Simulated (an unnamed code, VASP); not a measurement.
**Cross-check of CoO between VASP and the unnamed code**

Wanted: the spread between two codes on one cell, functional and k mesh. The cell is taken from a series of VASP runs on this material, whose earlier steps may have relaxed, scaled or displaced it; both programs get it as it stands.

Calculated with the unnamed code; plane waves, with VASP 6.6.1 beside it; zone-centre phonons at PBEsol, DFT+U.

**1. Starting point**

The structure is cubic, space group Fm-3m (No. 225). Conventional cell: a = 4.175 Å, b = 4.175 Å, c = 4.175 Å, α = 90.00°, β = 90.00°, γ = 90.00°. Nearest to Co lie 6 O at 2.09 Å. Nearest to O lie 6 Co at 2.09 Å. Farther neighbours and most contacts between anions are not listed.

**2. The unnamed code: zone-centre phonons, PBEsol, DFT+U**

The unnamed code runs on its default PAW (the set named soft_2) files.

Second derivatives magnify differences that forces hide, and they need a tight electronic threshold.

The input, input.yaml:

```yaml
crystal:
  lattice:
    - [0.0, 2.0872770755, 2.0872770755]
    - [2.0872770755, 0.0, 2.0872770755]
    - [2.0872770755, 2.0872770755, 0.0]
  atoms:
    - { symbol: Co, position: [0.0, 0.0, 0.0], spin: 2.742 }
    - { symbol: O, position: [0.5, 0.5, 0.5], spin: 0.257 }
hamiltonian:
  xc: pbesol
  pseudopotentials: { kind: paw }
  hubbard: { sites: [{ species: Co, l: d, u_eff: 4.0 }] }
magnetization:
  spin_polarized: true
kpoints:
  mp_grid: { grid: [16, 16, 16] }
scf:
  occupations: { method: methfessel_paxton, width: 0.2 }
phonons:
  method: dfpt
  qpoints: [[0, 0, 0]]
```

On the command line:

```
$ dft run input.yaml --threads 4 --pin off --max-ram 9216MiB --backend cpu --events-out ev --progress --plain --runs-dir out
```

Numbers of over 12 decimals in the logs are rounded to 6 here.

Log:

```text
Co: projections on atomic orbitals take those of the free atom [Ne] 3s2 3p6 3d7 4s2, of charge +0.00 (hamiltonian.pseudopotentials.projection_atoms); the dataset's partial waves leave at most 1.4e-6 of an orbital's norm unspanned inside its sphere
O: projections on atomic orbitals take those of the free atom [He] 2s2 2p4, of charge +0.00 (hamiltonian.pseudopotentials.projection_atoms); the dataset's partial waves leave at most 1.9e-8 of an orbital's norm unspanned inside its sphere
Engine: dft, aarch64-unknown-linux-gnu
Pseudopotentials: kind: paw
Pseudopotential: Co, paw, valence charge 17, recommended cutoff 420 eV (normal), Co.paw
Pseudopotential: O, paw, valence charge 6, recommended cutoff 420 eV (normal), O.paw
Functional definition: PBEsol
  exchange = pbesol_x
  correlation = pbesol_c
Crystal: 2 atoms, lattice volume = 18.187 Å³
Basis set: ecut = 420 eV, 339 PW (Γ), exchange–correlation on 40×40×40 points (8 copies of the dense FFT grid, shifted against one another)
Bands: 17, of which v1, the nominal top of the filled ones, is band 12 counted from 1 (11 counted from 0)
Symmetry: 48 space group operations
Space group: Fm-3m (ITA 225), of the structure as read, at distance tolerance 2.6e-5 Å
Magnetic group: BNS 225.116 (UNI 1618), of the structure as read, at distance tolerance 2.6e-5 Å
k-points: 145 of 4096
Non-local potential: Co, projectors of the file, l = 0: 3, l = 1: 2, l = 2: 3, l = 3: 1
Non-local potential: O, projectors of the file, l = 0: 2, l = 1: 2, l = 2: 1
PAW form: soft (Blöchl's): semilocal exchange-correlation on the pseudo side does not see the compensation charge
PAW frozen core: Co, regenerated for the run's functional, and the local potential with it (the file was generated under x = pbe(κ = 0.804, μ = 0.219515), c = pbe(β = 0.066725))
PAW frozen core: O, regenerated for the run's functional, and the local potential with it (the file was generated under x = pbe(κ = 0.804, μ = 0.219515), c = pbe(β = 0.066725))
PAW one-centre angular grid: Co, 590 points (default); XC on 64 Gauss nodes
PAW one-centre angular grid: O, 110 points (default); XC on 64 Gauss nodes
Initial density: superposition of atomic densities (chi_scale 0.1, normalization cell, long waves kept (reshape's long-wave potential 0.00 eV rms))
Starting moments: Σ|m| = 2.999 μB on 2 of 2 sites
Initial wavefunctions: pseudopotential atomic-orbital guess
Functional: x = pbesol(κ = 0.804, μ = 0.123457), c = pbesol(β = 0.046)
SCF 1 converged in 22 iterations: F = -5650.524868 eV  dr2 = 1.62e-9
  greatest PAW one-centre occupation: 1.003 electrons in one spin orbital (limit 2), on the Co atom at site 0 (counted from 0), in its partial waves of l = 1
Initial density: read from a saved state, or passed on in memory by an earlier SCF of this step, an earlier step, the calling program or the single point that the run made first
Starting moments: Σ|m| = 2.999 μB on 2 of 2 sites; this step starts from the density that it was given
Initial wavefunctions: those read from a saved state, or passed on in memory by an earlier step or the calling program
SCF 2 converged in 2 iterations: F = -5650.537460 eV  dr2 = 6.38e-6
Symmetry: 8 space group operations
k-points: 554 of 4096
Symmetry: 12 space group operations
k-points: 417 of 4096
SCF 3 converged in 6 iterations: F = -5651.260304 eV  dr2 = 3.98e-8
  greatest PAW one-centre occupation: 1.004 electrons in one spin orbital (limit 2), on the Co atom at site 0 (counted from 0), in its partial waves of l = 1
SCF 4 converged in 2 iterations: F = -5651.260298 eV  dr2 = 4.59e-9
SCF 5 converged in 2 iterations: F = -5651.260304 eV  dr2 = 3.91e-9
Symmetry: 4 space group operations
k-points: 1098 of 4096
k-points: 1098 of 4096 (irreducible under 2 space group operations, time reversal used)
Stability of the state it starts from, as read at its close in the collinear treatment: not read, because cold or Methfessel-Paxton smearing, or corrected tetrahedra, fill the levels in a way that the test cannot read (fill_not_monotonic); nothing settles its magnetic order
iter 1 solved again at ethr=9.63e-9 eV; its pass at ethr=3.10e-3 eV (dr2=2.21e-6 eV) is discarded
SCF iter   1: F=—  HF=-5651.260298 eV  |F-HF|=—  |Δ(HF+E_count)|=         —  Δρ=6.06e-6 (↑6.06e-6 ↓4.08e-6)  dr2=4.74e-9  dr2_m=2.21e-9  M=3.000 μB ∫|m|=3.007 μB  β_m=0.30  ethr=9.63e-9  ⟨swp⟩=3.5  Hψ=271557  notcnv=0
preconditioner: auto → none  [insulator: Δε(μ)=1.223 eV  Ē_g=15.403 eV  σ=0.200 eV  W_gap=1.00  n_scr=8 (ndim 8)  ℏωp=33.7 eV  f_vac=0.000  D(μ)=-0.00/eV (n_scr^D=0)  ε∞_Penn≈5.8]
SCF iter   2: F=—  HF=-5651.260298 eV  |F-HF|=—  |Δ(HF+E_count)|=   1.52e-9  S|Δr|=    0.00e0  Δρ=3.36e-6 (↑3.26e-6 ↓3.36e-6)  dr2=1.14e-9  dr2_m=1.18e-9  M=3.000 μB ∫|m|=3.007 μB  β_m=0.44  ethr=2.06e-11  ⟨swp⟩=2.0  Hψ=54095  notcnv=0
SCF iter   3: F=—  HF=-5651.260298 eV  |F-HF|=—  |Δ(HF+E_count)|=   1.18e-9  S|Δr|=    0.00e0  Δρ=1.93e-6 (↑1.93e-6 ↓1.87e-6)  dr2=9.27e-10  dr2_m=2.96e-10  M=3.000 μB ∫|m|=3.007 μB  β_m=0.46  ethr=4.95e-12  ⟨swp⟩=2.0  Hψ=53056  notcnv=0
SCF iter   4: F=—  HF=-5651.260298 eV  |F-HF|=—  |Δ(HF+E_count)|=  3.43e-10  S|Δr|=    0.00e0  Δρ=1.02e-6 (↑3.43e-7 ↓1.02e-6)  dr2=4.91e-11  dr2_m=5.66e-11  M=3.000 μB ∫|m|=3.007 μB  β_m=0.62  ethr=4.03e-12  ⟨swp⟩=2.4  Hψ=51423  notcnv=0
SCF iter   5: F=—  HF=-5651.260298 eV  |F-HF|=—  |Δ(HF+E_count)|=  1.55e-10  S|Δr|=    0.00e0  Δρ=6.92e-7 (↑1.51e-7 ↓6.92e-7)  dr2=2.64e-11  dr2_m=2.07e-11  M=3.000 μB ∫|m|=3.007 μB  β_m=0.81  ethr=1.00e-12  ⟨swp⟩=1.1  Hψ=38451  notcnv=0
SCF iter   6: F=-5651.260298 eV  HF=-5651.260298 eV  |F-HF|=2.73e-12  |Δ(HF+E_count)|=  1.00e-10  S|Δr|=    0.00e0  Δρ=1.47e-7 (↑5.62e-8 ↓1.47e-7)  dr2=8.75e-13  dr2_m=1.33e-12  M=3.000 μB ∫|m|=3.007 μB  ethr=1.00e-12  ⟨swp⟩=3.5  Hψ=155744  notcnv=0
SCF 6 converged in 6 iterations: F = -5651.260298 eV  dr2 = 8.75e-13
this state was not tested for a lower state beside it, because cold or Methfessel-Paxton smearing, or corrected tetrahedra, fill the levels in a way that the test cannot read (fill_not_monotonic; see scf.lower_state_search)
DFPT response loops at Γ: preconditioner auto → Kerker (q_TF=auto, 2.837 Å⁻¹) (partly filled bands, converged f_vac=0.000); β = 1.00, the filter's whole step (`scf.mixing.beta` (0.30) is not read by the response loops under this deck's `scf.mixing.preconditioner`; to damp them name `kerker` or `kerker_dos`, under which they read `scf.mixing.beta`, and type it under 1.00, their step now; both keys bind the ground state too); Broyden in place of MSR1
SCF converged after 6 iterations
Magnetization: 3.0000 μB (13.0000 up, 10.0000 down)
Absolute magnetization: 3.0054 μB (∫|ρ↑−ρ↓|, with the PAW one-centre terms)
Spin contamination: 0.0033 ħ² per cell (⟨S²⟩ above its minimum at these occupations)
Per-site moments (μB) at R_I (Å): [(2.581454, 0.861002), (0.238699, 0.861002)]
Free energy (F): -5651.260298 eV
Harris-Foulkes:  -5651.260298 eV  (|F-HF|=2.73e-12)
Internal energy: -5651.260298 eV  (E = F + TS)
E sigma→0 (E₀):  -5651.260298 eV
Entropy (-TS):   0.000000 eV (0.000 meV/atom)
Fermi energy:    15.239262 eV
Step filling:    the computed levels leave a gap of 1.2229 eV = 6.1 smearing widths at the electron count; against every level under it full and every level over it empty, smearing changes F+E_penalty+E_count by +7.31e-6 meV and its σ→0 estimate by -3.36e-5 meV
--- Per-component energies (eV) ---
  E_band       = -295.816754
  E_kinetic    = 619.064828
  E_local      = -3339.462814  (includes V_loc(G=0)·N_el)
  E_nonlocal   = 516.906594
  E_hartree    = 1370.724434
  E_xc         = -227.127928
  E_vxc        = -293.428870  (∫ρ·V_xc dr)
  E_hubbard    = 0.653304  (on-site DFT+U / exact-exchange correction)
  E_vhub       = -13.274814  (the Hubbard potential's part of the band-sum identity)
  E_paw        = -1638.906021  (= ΣΔE_a)
  E_vpaw       = -527.073050  (= ΣTr[D̂ρ^β])
  E_aug_tail   = 0.002549  (compensation charges beyond the density's cutoff)
  E_ewald      = -2953.338951
  E_core_change = 0.223707  (= ΣΔE_core)
  E_smearing   = 0.000000  (= −TS)
  E_closure    = -0.000000  (closes the sum)
  Σ components = -5651.260298   (vs F -5651.260298, Δ=0.00e0)
--- Band table (eV; the first three rows and the last of 2196) ---
  k-point 0 ↑: bands = [... 8 lower, 9.9737, 9.9737, 11.9133, 11.9712, 11.9712, 16.2156, 31.5711, 32.9830, ... 1 higher]
  k-point 1 ↑: bands = [... 8 lower, 9.8747, 9.9785, 11.7740, 12.0819, 12.1409, 16.5306, 30.7436, 32.9060, ... 1 higher]
  k-point 2 ↑: bands = [... 8 lower, 9.5514, 10.0385, 11.4594, 12.4744, 12.5472, 17.2775, 29.3249, 32.4661, ... 1 higher]
  k-point 1097 ↓: bands = [... 8 lower, 12.8156, 12.9713, 16.7649, 17.2286, 17.8314, 24.5073, 25.8206, 25.8470, ... 1 higher]
Occupation matrices written to <dir>
--- Phonons (Γ-DFPT): 2 representative perturbations + reference, on 1098 of 4096 k-points (Σ response iterations 13) ---
  k mesh reduced under 2 symmetry operations, with k and −k counted as one. Each operation leaves every solved perturbation unchanged. A smaller set is not considered because the run has a Hubbard term
  ASR residual: 2.908e-5 → 0.000e0 eV/Å²; symmetrization residual: 8.154e-6 eV/Å²
  ASR residual per site (eV/Å²): 2.54e-5 2.91e-5
  Γ frequencies (cm⁻¹): 0.00 0.00 0.00 317.17 383.35 383.35
  non-analytic LO–TO correction: not included (Born effective charges unavailable; polar crystals: no LO–TO splitting at Γ)
--- Phonons (arbitrary-q DFPT): 1 explicit q-point ---
  q = [0, 0, 0] (of the zone-centre solve; hermiticity 2.68e-6, symmetrization 1.03e-13): -0.00 0.00 0.00 317.17 383.35 383.35
  sum rule: each row above includes the acoustic sum rule's correction from the zone centre's row sums; it moved no ω² by more than (0.70 cm⁻¹)²
```

Elapsed: 2.9 min, on 4 threads of Arm Neoverse V1, shared host; peak memory 2.1 GiB.

(Part 1 of 2 ends here.)

[Lines on the potential files, build, host, timing and source positions are cut from VASP's logs without a mark.]

[Logs are printed without paths, hosts, clocks, repeated set-up lines and the standing remarks that a program may print on its own settings, such as how far it seeks lower states.]

[Hosts, paths, dates, database ids (printed as entryN), source tags and the programs' standing remarks are cut or masked in the printed files.]
